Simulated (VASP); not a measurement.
# GdPd3 with r2SCAN + rVV10 + U: from relaxation to properties, part 11 of 23

Aim: relax GdPd3 with r2SCAN + rVV10 + U, compute its properties on that cell and hold them against experiment. The start is a cell from a database of measured crystal structures.

VASP 6.6.1, plane waves and PAW; the level of theory is named at each step.

Still holding for the runs below: The magnetic order is the lowest of the few collinear ones that converged above; longer or canted patterns were not tried. The cell is doubled for it, so bands and modes from the zone boundary of the chemical cell fold onto Γ and the labels are those of the larger cell.

So far. Step 6 (The orders side by side): The session goes on in the lowest magnetic state found: antiferromagnetic, q = (1/2, 1/2, 1/2). The next one lies 3.2 meV an atom higher. Step 7 (Relaxing cell and atoms (r2SCAN + rVV10 + U)): It ends with forces that vanish by symmetry and a pressure of -0.03 GPa.

The database entry behind the starting cell differs from later determinations by our own check (about 0.3 % short), so it need not match the best structure at ambient conditions.

## (8) Second relaxation

Level of this step: r2SCAN with rVV10, DFT+U (Gd f 5 eV), spin-polarised from an antiferromagnetic start; plane waves and PAW (Gd, Pd) (VASP).

The basis stayed that of the start cell while the cell moved. A rerun from the cell reached resets it; the error of the finite cutoff stays.

The input, INCAR:

```
SYSTEM = GdPd3
PREC = Accurate
ENCUT = 450
EDIFF = 1E-06
NELM = 150
ISMEAR = 1
SIGMA = 0.2
LREAL = .FALSE.
ALGO = Normal
METAGGA = R2SCAN
LUSE_VDW = .TRUE.
IVDW_NL = 2
BPARAM = 11.95
CPARAM = 0.0093
LASPH = .TRUE.
NBANDS = 63
ISPIN = 2
MAGMOM = 6.86 -6.86 0 0 0 0 0 0
LDAU = .TRUE.
LDAUTYPE = 2
LDAUL = 3 -1
LDAUU = 5 0
LDAUJ = 0 0
LDAUPRINT = 1
LMAXMIX = 6
AMIX = 0.2
BMIX = 1E-04
AMIX_MAG = 0.8
BMIX_MAG = 1E-04
LORBIT = 11
LWAVE = .FALSE.
LCHARG = .FALSE.
KPAR = 8
IBRION = 2
NSW = 60
ISIF = 3
EDIFFG = -0.01
```

The input, POSCAR:

```
GdPd3
1.0
    8.2083815630      0.0000000000      0.0000000000
    4.1041907815      4.1041907815      0.0000000000
    4.1041907815      0.0000000000      4.1041907815
Gd Pd
2 6
Direct
    0.0000000000      0.0000000000      0.0000000000
    0.5000000000      0.0000000000      0.0000000000
    0.5000000000      0.5000000000      0.5000000000
    0.0000000000      0.5000000000      0.5000000000
    0.0000000000      0.0000000000      0.5000000000
    0.5000000000      0.0000000000      0.5000000000
    0.0000000000      0.5000000000      0.0000000000
    0.5000000000      0.5000000000      0.0000000000
```

The input, KPOINTS:

```
Automatic mesh
0
Gamma
7 7 7
0 0 0
```

The projector-augmented-wave data sets are Gd and Pd (PBE family, release 64).

Command:

```
> mpirun -np 8 vasp_std
```

Output:

```text
[... set-up lines as in an earlier step ...]
 entering main loop
       N       E                     dE             d eps       ncg     rms          rms(c)
Total rVV10 correction in eV:      2.6815386   121.6071383
Total rVV10 correction in eV:      2.6815386   121.6071383
Total rVV10 correction in eV:      2.6815386   121.6071383
Total rVV10 correction in eV:      2.6815386   121.6071383
Total rVV10 correction in eV:      2.6815386   121.6071383
Total rVV10 correction in eV:      2.6815386   121.6071383
Total rVV10 correction in eV:      2.6815386   121.6071383
Total rVV10 correction in eV:      2.6815386   121.6071383
DAV:   1     0.622460508162E+03    0.62246E+03   -0.35360E+04  8363   0.671E+03
DAV:   2    -0.861786638716E+02   -0.70864E+03   -0.64324E+03  9323   0.914E+02
DAV:   3    -0.224921686248E+03   -0.13874E+03   -0.12873E+03  8400   0.247E+02
DAV:   4    -0.240961678778E+03   -0.16040E+02   -0.15789E+02  9968   0.749E+01
DAV:   5    -0.243746341129E+03   -0.27847E+01   -0.27730E+01  9952   0.267E+01    0.875E+01
Total rVV10 correction in eV:      2.5997553   121.6071382
Total rVV10 correction in eV:      2.5997553   121.6071382
Total rVV10 correction in eV:      2.5997553   121.6071382
Total rVV10 correction in eV:      2.5997553   121.6071382
Total rVV10 correction in eV:      2.5997553   121.6071382
Total rVV10 correction in eV:      2.5997553   121.6071382
Total rVV10 correction in eV:      2.5997553   121.6071382
Total rVV10 correction in eV:      2.5997553   121.6071382
DAV:   6    -0.221582727905E+03    0.22164E+02   -0.44103E+01  7936   0.297E+02    0.793E+01
Total rVV10 correction in eV:      2.5974440   121.6071382
Total rVV10 correction in eV:      2.5974440   121.6071382
Total rVV10 correction in eV:      2.5974440   121.6071382
Total rVV10 correction in eV:      2.5974440   121.6071382
Total rVV10 correction in eV:      2.5974440   121.6071382
Total rVV10 correction in eV:      2.5974440   121.6071382
Total rVV10 correction in eV:      2.5974440   121.6071382
Total rVV10 correction in eV:      2.5974440   121.6071382
DAV:   7    -0.223307050262E+03   -0.17243E+01   -0.97731E+00  9912   0.497E+01    0.632E+01
Total rVV10 correction in eV:      2.6034712   121.6076848
Total rVV10 correction in eV:      2.6034712   121.6076848
Total rVV10 correction in eV:      2.6034712   121.6076848
Total rVV10 correction in eV:      2.6034712   121.6076848
Total rVV10 correction in eV:      2.6034712   121.6076848
Total rVV10 correction in eV:      2.6034712   121.6076848
Total rVV10 correction in eV:      2.6034712   121.6076848
Total rVV10 correction in eV:      2.6034712   121.6076848
DAV:   8    -0.223541706545E+03   -0.23466E+00   -0.33047E+00  9273   0.385E+01    0.434E+01
Total rVV10 correction in eV:      2.5916804   121.6083511
Total rVV10 correction in eV:      2.5916804   121.6083511
Total rVV10 correction in eV:      2.5916804   121.6083511
Total rVV10 correction in eV:      2.5916804   121.6083511
Total rVV10 correction in eV:      2.5916804   121.6083511
Total rVV10 correction in eV:      2.5916804   121.6083511
Total rVV10 correction in eV:      2.5916804   121.6083511
Total rVV10 correction in eV:      2.5916804   121.6083511
DAV:   9    -0.223512070940E+03    0.29636E-01   -0.12859E+00  9632   0.588E+00    0.324E+01
Total rVV10 correction in eV:      2.5803115   121.6071719
Total rVV10 correction in eV:      2.5803115   121.6071719
Total rVV10 correction in eV:      2.5803115   121.6071719
Total rVV10 correction in eV:      2.5803115   121.6071719
Total rVV10 correction in eV:      2.5803115   121.6071719
Total rVV10 correction in eV:      2.5803115   121.6071719
Total rVV10 correction in eV:      2.5803115   121.6071719
Total rVV10 correction in eV:      2.5803115   121.6071719
DAV:  10    -0.223481133438E+03    0.30938E-01   -0.47664E-01  9288   0.896E+00    0.171E+01
Total rVV10 correction in eV:      2.5758471   121.6071382
Total rVV10 correction in eV:      2.5758471   121.6071382
Total rVV10 correction in eV:      2.5758471   121.6071382
Total rVV10 correction in eV:      2.5758471   121.6071382
Total rVV10 correction in eV:      2.5758471   121.6071382
Total rVV10 correction in eV:      2.5758471   121.6071382
Total rVV10 correction in eV:      2.5758471   121.6071382
Total rVV10 correction in eV:      2.5758471   121.6071382
DAV:  11    -0.223533194895E+03   -0.52061E-01   -0.13265E-01  9584   0.464E+00    0.158E+01
Total rVV10 correction in eV:      2.5798589   121.6071382
Total rVV10 correction in eV:      2.5798589   121.6071382
Total rVV10 correction in eV:      2.5798589   121.6071382
Total rVV10 correction in eV:      2.5798589   121.6071382
Total rVV10 correction in eV:      2.5798589   121.6071382
Total rVV10 correction in eV:      2.5798589   121.6071382
Total rVV10 correction in eV:      2.5798589   121.6071382
Total rVV10 correction in eV:      2.5798589   121.6071382
DAV:  12    -0.223542084014E+03   -0.88891E-02   -0.64211E-02  9596   0.160E+00    0.105E+01
Total rVV10 correction in eV:      2.5800148   121.6071382
Total rVV10 correction in eV:      2.5800148   121.6071382
Total rVV10 correction in eV:      2.5800148   121.6071382
Total rVV10 correction in eV:      2.5800148   121.6071382
Total rVV10 correction in eV:      2.5800148   121.6071382
Total rVV10 correction in eV:      2.5800148   121.6071382
Total rVV10 correction in eV:      2.5800148   121.6071382
Total rVV10 correction in eV:      2.5800148   121.6071382
DAV:  13    -0.223543218186E+03   -0.11342E-02   -0.65273E-03  9576   0.645E-01    0.957E+00
Total rVV10 correction in eV:      2.5801514   121.6071382
Total rVV10 correction in eV:      2.5801514   121.6071382
Total rVV10 correction in eV:      2.5801514   121.6071382
Total rVV10 correction in eV:      2.5801514   121.6071382
Total rVV10 correction in eV:      2.5801514   121.6071382
Total rVV10 correction in eV:      2.5801514   121.6071382
Total rVV10 correction in eV:      2.5801514   121.6071382
Total rVV10 correction in eV:      2.5801514   121.6071382
DAV:  14    -0.223543500448E+03   -0.28226E-03   -0.15230E-03  9442   0.293E-01    0.708E+00
Total rVV10 correction in eV:      2.5793404   121.6071382
Total rVV10 correction in eV:      2.5793404   121.6071382
Total rVV10 correction in eV:      2.5793404   121.6071382
Total rVV10 correction in eV:      2.5793404   121.6071382
Total rVV10 correction in eV:      2.5793404   121.6071382
Total rVV10 correction in eV:      2.5793404   121.6071382
Total rVV10 correction in eV:      2.5793404   121.6071382
Total rVV10 correction in eV:      2.5793404   121.6071382
DAV:  15    -0.223542983678E+03    0.51677E-03   -0.20062E-03  9392   0.100E+00    0.274E+00
Total rVV10 correction in eV:      2.5788844   121.6071382
Total rVV10 correction in eV:      2.5788844   121.6071382
Total rVV10 correction in eV:      2.5788844   121.6071382
Total rVV10 correction in eV:      2.5788844   121.6071382
Total rVV10 correction in eV:      2.5788844   121.6071382
Total rVV10 correction in eV:      2.5788844   121.6071382
Total rVV10 correction in eV:      2.5788844   121.6071382
Total rVV10 correction in eV:      2.5788844   121.6071382
DAV:  16    -0.223543170003E+03   -0.18632E-03   -0.13354E-03  9650   0.416E-01    0.530E-01
Total rVV10 correction in eV:      2.5788531   121.6071382
Total rVV10 correction in eV:      2.5788531   121.6071382
Total rVV10 correction in eV:      2.5788531   121.6071382
Total rVV10 correction in eV:      2.5788531   121.6071382
Total rVV10 correction in eV:      2.5788531   121.6071382
Total rVV10 correction in eV:      2.5788531   121.6071382
Total rVV10 correction in eV:      2.5788531   121.6071382
Total rVV10 correction in eV:      2.5788531   121.6071382
DAV:  17    -0.223543194500E+03   -0.24497E-04   -0.45827E-04  9682   0.131E-01    0.228E-01
Total rVV10 correction in eV:      2.5786835   121.6071382
Total rVV10 correction in eV:      2.5786835   121.6071382
Total rVV10 correction in eV:      2.5786835   121.6071382
Total rVV10 correction in eV:      2.5786835   121.6071382
Total rVV10 correction in eV:      2.5786835   121.6071382
Total rVV10 correction in eV:      2.5786835   121.6071382
Total rVV10 correction in eV:      2.5786835   121.6071382
Total rVV10 correction in eV:      2.5786835   121.6071382
DAV:  18    -0.223543185277E+03    0.92228E-05   -0.37404E-05  9352   0.786E-02    0.187E-01
Total rVV10 correction in eV:      2.5786138   121.6071382
Total rVV10 correction in eV:      2.5786138   121.6071382
Total rVV10 correction in eV:      2.5786138   121.6071382
Total rVV10 correction in eV:      2.5786138   121.6071382
Total rVV10 correction in eV:      2.5786138   121.6071382
Total rVV10 correction in eV:      2.5786138   121.6071382
Total rVV10 correction in eV:      2.5786138   121.6071382
Total rVV10 correction in eV:      2.5786138   121.6071382
DAV:  19    -0.223543177221E+03    0.80562E-05   -0.21907E-05  8937   0.589E-02    0.105E-01
Total rVV10 correction in eV:      2.5786154   121.6071382
Total rVV10 correction in eV:      2.5786154   121.6071382
Total rVV10 correction in eV:      2.5786154   121.6071382
Total rVV10 correction in eV:      2.5786154   121.6071382
Total rVV10 correction in eV:      2.5786154   121.6071382
Total rVV10 correction in eV:      2.5786154   121.6071382
Total rVV10 correction in eV:      2.5786154   121.6071382
Total rVV10 correction in eV:      2.5786154   121.6071382
DAV:  20    -0.223543176806E+03    0.41449E-06   -0.18723E-05  7644   0.174E-02    0.396E-02
Total rVV10 correction in eV:      2.5786240   121.6071382
Total rVV10 correction in eV:      2.5786240   121.6071382
Total rVV10 correction in eV:      2.5786240   121.6071382
Total rVV10 correction in eV:      2.5786240   121.6071382
Total rVV10 correction in eV:      2.5786240   121.6071382
Total rVV10 correction in eV:      2.5786240   121.6071382
Total rVV10 correction in eV:      2.5786240   121.6071382
Total rVV10 correction in eV:      2.5786240   121.6071382
DAV:  21    -0.223543177130E+03   -0.32385E-06   -0.19699E-06  4258   0.146E-02
Total rVV10 correction in eV:      2.5786224   121.6071382
Total rVV10 correction in eV:      2.5786224   121.6071382
Total rVV10 correction in eV:      2.5786224   121.6071382
Total rVV10 correction in eV:      2.5786224   121.6071382
Total rVV10 correction in eV:      2.5786224   121.6071382
Total rVV10 correction in eV:      2.5786224   121.6071382
Total rVV10 correction in eV:      2.5786224   121.6071382
Total rVV10 correction in eV:      2.5786224   121.6071382
Total rVV10 correction in eV:      2.5786249   121.6071382
Total rVV10 correction in eV:      2.5786249   121.6071382
Total rVV10 correction in eV:      2.5786249   121.6071382
Total rVV10 correction in eV:      2.5786249   121.6071382
Total rVV10 correction in eV:      2.5786249   121.6071382
Total rVV10 correction in eV:      2.5786249   121.6071382
Total rVV10 correction in eV:      2.5786249   121.6071382
Total rVV10 correction in eV:      2.5786249   121.6071382
   1 F= -.22354318E+03 E0= -.22354628E+03  d E =-.223543E+03  mag=     0.0000
 curvature:   0.00 expect dE= 0.000E+00 dE for cont linesearch  0.000E+00
 trial: gam= 0.00000 g(F)=  0.202E-57 g(S)=  0.308E-04 ort = 0.000E+00 (trialstep = 0.100E+01)
 search vector abs. value=  0.308E-04
 reached required accuracy - stopping structural energy minimisation
```

The job ended after 5.6 min (8 MPI ranks of Intel Xeon 6975P-C (Granite Rapids), shared host; peak memory 7.2 GiB; 44 min of CPU time).

(Continued in part 12 of 23.)

[Lines on the potential files, build, host, timing and source positions are cut from VASP's logs without a mark.]

[Logs are printed without paths, hosts, clocks, repeated set-up lines and the standing remarks that a program may print on its own settings, such as how far it seeks lower states.]

[Hosts, paths, dates, database ids (printed as entryN), source tags and the programs' standing remarks are cut or masked in the printed files.]

[A measured line is paired with the nearest computed mode of its activity, which favours agreement.]

[In band tables of VASP the shares of atoms and orbitals are scaled to a sum of 1 inside the atoms' spheres.]
